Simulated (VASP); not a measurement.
OSZICAR of a VASP run on ZrN (rock salt):

**OSZICAR**
```
       N       E                     dE             d eps       ncg     rms           ort
DAV:   1     0.188990264059E+03    0.18899E+03   -0.94197E+03   864   0.147E+03
DAV:   2     0.677118238915E+01   -0.18222E+03   -0.17357E+03   864   0.430E+02
DAV:   3    -0.197267257217E+02   -0.26498E+02   -0.25464E+02   864   0.160E+02
DAV:   4    -0.229278793057E+02   -0.32012E+01   -0.31338E+01   864   0.570E+01
DAV:   5    -0.235761491068E+02   -0.64827E+00   -0.63193E+00   864   0.188E+01
SDA:   6    -0.122705576821E+02    0.11306E+02   -0.14815E+02   864   0.370E+02   0.000E+00
DMP:   7    -0.193057492952E+02   -0.70352E+01   -0.49182E+00   864   0.228E+01  -0.274E+01
DMP:   8    -0.188958020214E+02    0.40995E+00   -0.19302E+01   864   0.618E+01  -0.355E+01
DMP:   9    -0.200527327999E+02   -0.11569E+01   -0.43007E+00   864   0.717E+00   0.938E+00
DMP:  10    -0.201145051288E+02   -0.61772E-01   -0.16861E+00   864   0.714E+00  -0.766E+00
DMP:  11    -0.202257904103E+02   -0.11129E+00   -0.10852E+00   864   0.219E+00   0.136E+00
DMP:  12    -0.202685721248E+02   -0.42782E-01   -0.24083E-01   864   0.829E-01  -0.594E-01
DMP:  13    -0.202858177591E+02   -0.17246E-01   -0.24086E-01   864   0.506E-01   0.253E-01
DMP:  14    -0.202998595631E+02   -0.14042E-01   -0.65257E-02   864   0.124E-01   0.102E-01
DMP:  15    -0.203049989036E+02   -0.51393E-02   -0.61267E-02   864   0.118E-01   0.930E-02
DMP:  16    -0.203098023305E+02   -0.48034E-02   -0.28578E-02   864   0.387E-02   0.856E-02
DMP:  17    -0.203122510012E+02   -0.24487E-02   -0.21443E-02   864   0.344E-02   0.504E-02
DMP:  18    -0.203142395896E+02   -0.19886E-02   -0.15495E-02   864   0.212E-02   0.458E-02
DMP:  19    -0.203156726597E+02   -0.14331E-02   -0.11429E-02   864   0.160E-02   0.330E-02
DMP:  20    -0.203167890555E+02   -0.11164E-02   -0.93427E-03   864   0.130E-02   0.272E-02
DMP:  21    -0.203177016611E+02   -0.91261E-03   -0.75464E-03   864   0.104E-02   0.221E-02
DMP:  22    -0.203184465051E+02   -0.74484E-03   -0.63137E-03   864   0.880E-03   0.183E-02
DMP:  23    -0.203190711879E+02   -0.62468E-03   -0.53345E-03   864   0.745E-03   0.154E-02
DMP:  24    -0.203195998146E+02   -0.52863E-03   -0.45487E-03   864   0.638E-03   0.131E-02
DMP:  25    -0.203200515877E+02   -0.45177E-03   -0.39096E-03   864   0.550E-03   0.112E-02
DMP:  26    -0.203204403811E+02   -0.38879E-03   -0.33792E-03   864   0.476E-03   0.964E-03
DMP:  27    -0.203207767458E+02   -0.33636E-03   -0.29366E-03   864   0.415E-03   0.835E-03
DMP:  28    -0.203210692405E+02   -0.29249E-03   -0.25690E-03   864   0.365E-03   0.727E-03
DMP:  29    -0.203213252679E+02   -0.25603E-03   -0.22665E-03   864   0.323E-03   0.637E-03
DMP:  30    -0.203215512654E+02   -0.22600E-03   -0.20427E-03   864   0.296E-03   0.563E-03
DMP:  31    -0.203217549873E+02   -0.20372E-03   -0.18915E-03   864   0.279E-03   0.507E-03
DMP:  32    -0.203219436517E+02   -0.18866E-03   -0.18018E-03   864   0.271E-03   0.470E-03
DMP:  33    -0.203221234255E+02   -0.17977E-03   -0.17451E-03   864   0.265E-03   0.448E-03
DMP:  34    -0.203222975935E+02   -0.17417E-03   -0.17109E-03   864   0.262E-03   0.434E-03
DMP:  35    -0.203224683845E+02   -0.17079E-03   -0.16860E-03   864   0.259E-03   0.426E-03
DMP:  36    -0.203226367172E+02   -0.16833E-03   -0.16594E-03   864   0.254E-03   0.420E-03
DMP:  37    -0.203228024150E+02   -0.16570E-03   -0.16295E-03   864   0.249E-03   0.413E-03
DMP:  38    -0.203229651532E+02   -0.16274E-03   -0.16022E-03   864   0.245E-03   0.406E-03
DMP:  39    -0.203231251906E+02   -0.16004E-03   -0.15778E-03   864   0.242E-03   0.399E-03
DMP:  40    -0.203232828087E+02   -0.15762E-03   -0.15556E-03   864   0.239E-03   0.393E-03
DMP:  41    -0.203234382282E+02   -0.15542E-03   -0.15345E-03   864   0.235E-03   0.388E-03
DMP:  42    -0.203235915505E+02   -0.15332E-03   -0.15156E-03   864   0.233E-03   0.383E-03
DMP:  43    -0.203237429979E+02   -0.15145E-03   -0.14991E-03   864   0.230E-03   0.378E-03
DMP:  44    -0.203238928155E+02   -0.14982E-03   -0.14847E-03   864   0.228E-03   0.374E-03
DMP:  45    -0.203240412030E+02   -0.14839E-03   -0.14707E-03   864   0.226E-03   0.370E-03
DMP:  46    -0.203241882009E+02   -0.14700E-03   -0.14570E-03   864   0.224E-03   0.367E-03
DMP:  47    -0.203243338440E+02   -0.14564E-03   -0.14436E-03   864   0.222E-03   0.364E-03
DMP:  48    -0.203244781609E+02   -0.14432E-03   -0.14305E-03   864   0.220E-03   0.360E-03
DMP:  49    -0.203246211777E+02   -0.14302E-03   -0.14187E-03   864   0.218E-03   0.357E-03
DMP:  50    -0.203247630135E+02   -0.14184E-03   -0.14071E-03   864   0.216E-03   0.354E-03
DMP:  51    -0.203249037013E+02   -0.14069E-03   -0.13963E-03   864   0.215E-03   0.351E-03
DMP:  52    -0.203250433130E+02   -0.13961E-03   -0.13867E-03   864   0.213E-03   0.349E-03
DMP:  53    -0.203251819752E+02   -0.13866E-03   -0.13763E-03   864   0.212E-03   0.346E-03
DMP:  54    -0.203253195958E+02   -0.13762E-03   -0.13659E-03   864   0.210E-03   0.344E-03
DMP:  55    -0.203254561839E+02   -0.13659E-03   -0.13538E-03   864   0.208E-03   0.341E-03
DMP:  56    -0.203255915588E+02   -0.13537E-03   -0.13418E-03   864   0.206E-03   0.338E-03
DMP:  57    -0.203257257335E+02   -0.13417E-03   -0.13318E-03   864   0.205E-03   0.335E-03
DMP:  58    -0.203258589042E+02   -0.13317E-03   -0.13222E-03   864   0.203E-03   0.333E-03
DMP:  59    -0.203259911178E+02   -0.13221E-03   -0.13120E-03   864   0.202E-03   0.330E-03
DMP:  60    -0.203261223097E+02   -0.13119E-03   -0.13017E-03   864   0.200E-03   0.328E-03
DMP:  61    -0.203262524632E+02   -0.13015E-03   -0.12917E-03   864   0.199E-03   0.325E-03
DMP:  62    -0.203263816140E+02   -0.12915E-03   -0.12823E-03   864   0.197E-03   0.323E-03
DMP:  63    -0.203265098213E+02   -0.12821E-03   -0.12730E-03   864   0.196E-03   0.320E-03
DMP:  64    -0.203266370938E+02   -0.12727E-03   -0.12628E-03   864   0.194E-03   0.318E-03
DMP:  65    -0.203267633385E+02   -0.12624E-03   -0.12529E-03   864   0.193E-03   0.315E-03
DMP:  66    -0.203268885817E+02   -0.12524E-03   -0.12435E-03   864   0.191E-03   0.313E-03
DMP:  67    -0.203270128823E+02   -0.12430E-03   -0.12348E-03   864   0.190E-03   0.310E-03
DMP:  68    -0.203271363080E+02   -0.12343E-03   -0.12266E-03   864   0.189E-03   0.308E-03
DMP:  69    -0.203272589022E+02   -0.12259E-03   -0.12178E-03   864   0.188E-03   0.306E-03
DMP:  70    -0.203273806097E+02   -0.12171E-03   -0.12086E-03   864   0.186E-03   0.304E-03
DMP:  71    -0.203275013948E+02   -0.12079E-03   -0.11986E-03   864   0.184E-03   0.302E-03
DMP:  72    -0.203276211620E+02   -0.11977E-03   -0.11877E-03   864   0.183E-03   0.299E-03
DMP:  73    -0.203277398364E+02   -0.11867E-03   -0.11760E-03   864   0.181E-03   0.296E-03
DMP:  74    -0.203278573372E+02   -0.11750E-03   -0.11639E-03   864   0.179E-03   0.293E-03
DMP:  75    -0.203279736175E+02   -0.11628E-03   -0.11524E-03   864   0.177E-03   0.290E-03
DMP:  76    -0.203280887406E+02   -0.11512E-03   -0.11412E-03   864   0.176E-03   0.287E-03
DMP:  77    -0.203282027336E+02   -0.11399E-03   -0.11300E-03   864   0.174E-03   0.284E-03
DMP:  78    -0.203283156000E+02   -0.11287E-03   -0.11193E-03   864   0.172E-03   0.282E-03
DMP:  79    -0.203284273863E+02   -0.11179E-03   -0.11089E-03   864   0.171E-03   0.279E-03
DMP:  80    -0.203285381290E+02   -0.11074E-03   -0.10994E-03   864   0.169E-03   0.276E-03
DMP:  81    -0.203286479102E+02   -0.10978E-03   -0.10886E-03   864   0.168E-03   0.274E-03
DMP:  82    -0.203287566059E+02   -0.10870E-03   -0.10769E-03   864   0.166E-03   0.271E-03
DMP:  83    -0.203288641254E+02   -0.10752E-03   -0.10646E-03   864   0.164E-03   0.268E-03
DMP:  84    -0.203289704132E+02   -0.10629E-03   -0.10542E-03   864   0.162E-03   0.265E-03
DMP:  85    -0.203290756559E+02   -0.10524E-03   -0.10429E-03   864   0.160E-03   0.263E-03
DMP:  86    -0.203291797617E+02   -0.10411E-03   -0.10310E-03   864   0.159E-03   0.260E-03
DMP:  87    -0.203292826739E+02   -0.10291E-03   -0.10195E-03   864   0.157E-03   0.257E-03
DMP:  88    -0.203293844281E+02   -0.10175E-03   -0.10061E-03   864   0.155E-03   0.254E-03
DMP:  89    -0.203294848387E+02   -0.10041E-03   -0.99239E-04   864   0.152E-03   0.250E-03
DMP:  90    -0.203295838762E+02   -0.99038E-04   -0.97891E-04   864   0.150E-03   0.247E-03
DMP:  91    -0.203296815640E+02   -0.97688E-04   -0.96597E-04   864   0.148E-03   0.244E-03
DMP:  92    -0.203297779545E+02   -0.96391E-04   -0.95396E-04   864   0.147E-03   0.240E-03
DMP:  93    -0.203298731393E+02   -0.95185E-04   -0.94167E-04   864   0.145E-03   0.237E-03
DMP:  94    -0.203299670947E+02   -0.93955E-04   -0.92942E-04   864   0.143E-03   0.234E-03
DMP:  95    -0.203300598223E+02   -0.92728E-04   -0.91752E-04   864   0.141E-03   0.231E-03
DMP:  96    -0.203301513581E+02   -0.91536E-04   -0.90536E-04   864   0.139E-03   0.228E-03
DMP:  97    -0.203302416754E+02   -0.90317E-04   -0.89305E-04   864   0.137E-03   0.225E-03
DMP:  98    -0.203303307622E+02   -0.89087E-04   -0.87958E-04   864   0.135E-03   0.222E-03
DMP:  99    -0.203304185007E+02   -0.87739E-04   -0.86593E-04   864   0.133E-03   0.219E-03
DMP: 100    -0.203305048720E+02   -0.86371E-04   -0.85273E-04   864   0.131E-03   0.215E-03
   1 F= -.20330505E+02 E0= -.20330710E+02  d E =0.614854E-03
```

Task: Which electronic solver shows in the log?

Result: It is blocked Davidson (ALGO = Normal, or the opening steps of other solvers) and then steepest descent (the opening step of the all-band solvers) and then damped velocity friction (ALGO = Damped). The INCAR had ALGO = Damped.

Task: Can the final energy be trusted as converged?

Result: Convergence was not reached. It stopped with EDIFF = 1E-6, NELM = 100 (PBE GGA, plane waves, VASP's PBE PAW potentials (set 64)).

The compound is ZrN in the rock salt structure. The cell was not relaxed at this level. The run is one of a series of settings (ALGO = Damped against the base run), some of them coarse on purpose. The electron count is odd and the run is not spin-polarised, which forces a metal.
